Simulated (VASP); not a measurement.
Runs of VASP 6.6.1 on ZnCdTeSe (an interface model). The cell holds a interface, 16 atoms: a = 4.306 Å, b = 6.089 Å, c = 17.158 Å, α = 90.00°, β = 90.00°, γ = 90.00°. The cell was built by a generator and needn't be a form met in nature.

```tsv
level	cell	gap on the mesh (eV)	pressure (GPa)	largest force (eV/Å)
r2SCAN	Pmn2_1, 28.11 Å³/atom	1.12	1.2	0.06
PBEsol	Pmn2_1, 28.22 Å³/atom	(a)	0.1	1.11
PBEsol	Pmn2_1, 28.11 Å³/atom	0.55	0.0	0.02
PBE	Pmn2_1, 28.11 Å³/atom	0.65	(b)	0.03
```

Alike in all rows: task single point; potentials or basis VASP PAW PBE potentials, release 64 (Cd, Se, Zn, Te); no spin polarisation; k mesh 6 × 4 × 1; cutoff (eV) 520; smearing gaussian 0.02 eV.

**Question.** Estimate the missing entries.

**Answer.** (a) 0.75; (b) 2.8.

Caveats: spin-orbit coupling is left out, which moves the levels of the heavy elements; the PAW data sets were made with another functional, which shifts forces and pressure a little (some runs).

A k mesh can miss the band edges, and the runs leave out spin-orbit coupling on Cd, Se, Te.

Run times: 4 timed runs behind this (inputs of 16 atoms) took 11 to 54 min of wall time each, on one MPI rank of Intel Xeon Platinum 8375C (Ice Lake) or Intel Xeon Platinum 8488C (Sapphire Rapids). The hosts were shared, so the times are rough.
